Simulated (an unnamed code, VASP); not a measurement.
Two plane-wave programs on Zr2BiN2

Contents of INCAR:

```
PREC = Accurate
ENCUT = 600
EDIFF = 1E-7
ISMEAR = 0
SIGMA = 0.1
LREAL = False
LASPH = True
NELM = 100
ALGO = Normal
ISIF = 3
LWAVE = False
LCHARG = False
GGA = PE
IBRION = 2
NSW = 90
EDIFFG = -0.04
```

The input KPOINTS:

```
Automatic mesh
0
Gamma
  6 6 2
```

Contents of POSCAR:

```
Zr2BiN2
1.0
    3.6996463800      0.0000000000      0.0000000000
   -1.8498231900      3.2039877500      0.0000000000
    0.0000000000      0.0000000000      7.4868975700
Zr Bi N
2 1 2
Direct
    0.6666666700      0.3333333300      0.0000000000
    0.0000000000      0.0000000000      0.0000000000
    0.0000000000      0.0000000000      0.5000000000
    0.3333333300      0.6666666700      0.2054603200
    0.3333333300      0.6666666700      0.7945396800
```

Input for the unnamed code:

```yaml
crystal:
  lattice:
    - [3.69964638, 0.0, 0.0]
    - [-1.84982319, 3.20398775, 0.0]
    - [0.0, 0.0, 7.48689757]
  atoms:
    - { symbol: Zr, position: [0.66666667, 0.33333333, 0.0] }
    - { symbol: Zr, position: [0.0, 0.0, 0.0] }
    - { symbol: Bi, position: [0.0, 0.0, 0.5] }
    - { symbol: "N", position: [0.33333333, 0.66666667, 0.20546032] }
    - { symbol: "N", position: [0.33333333, 0.66666667, 0.79453968] }
basis:
  ecutwfc: 420
kpoints:
  mp_grid: { grid: [6, 6, 2] }
hamiltonian:
  xc: pbe
scf:
  occupations: { method: gaussian, width: 0.1 }
  lower_state_search: "off"
output:
  forces: true
  stress: true
  eigenvalues: true
relax:
  adjacent_minimum: "off"
  f_tol: 0.04
  max_steps: 70
  cell: { stress_tol: 0.4 }
```

Change from the starting cell: species swapped into the La2Cu2I type (P-6m2, No. 187).

Alike in both runs: task relaxation of cell and atoms; functional PBE; k mesh 6 × 6 × 2; occupations gaussian, width 0.1 eV; no spin polarisation.

|  | VASP | unnamed code |
| --- | --- | --- |
| version | VASP 6.6.1 | unnamed code |
| potentials or method | VASP PAW PBE potentials, release 64 (Zr_sv, Bi_d, N) | scalar-relativistic, plane waves, PAW |
| plane-wave cutoff (eV) | 600 | 420 |
| valence electrons in the cell | 49 | 49 |

The unnamed code gave:

```
gap on the k mesh at the Fermi level, each at its own relaxed structure (eV) : none
relaxed volume (Å³/atom)                                                     : 20.71
relaxed cell length with the largest relative difference (Å)                 : 4.512
energy change over the relaxation (meV/atom)                                 : -1219
```

**Question.** Estimate VASP's values.

**Answer.** gap on the k mesh at the Fermi level, each at its own relaxed structure (eV): none; relaxed volume (Å³/atom): 20.59; relaxed cell length with the largest relative difference (Å): 4.498; energy change over the relaxation (meV/atom): -1225.

A gap of «none» marks a metal or a gap that the smearing closes.

Caveats: the k mesh is coarse (spacing up to 0.42 Å⁻¹), so the values aren't converged; the volume moved by over 15 % (VASP); spin-orbit coupling is left out, which moves the levels of the heavy elements.

Time and hardware:

|  | unnamed code | VASP |
| --- | --- | --- |
| wall time | 55 s | not given |
| run on | 1 thread | 1 core |
| processor | Intel Xeon Platinum 8488C (Sapphire Rapids) | Intel Xeon 6975P-C (Granite Rapids) |
| launch command | `dft run input.yaml --threads 1 --pin off --max-ram 2560MiB --backend cpu --events-out ev --progress --plain --runs-dir out` | `mpirun -np 1 vasp_std > vasp.out` |

Each time is that of a single run on a host shared with other jobs, which can slow it. The unnamed code's time covers its whole relaxation, of 15 steps. The unnamed code was a development build. These times show the scale of the cost.
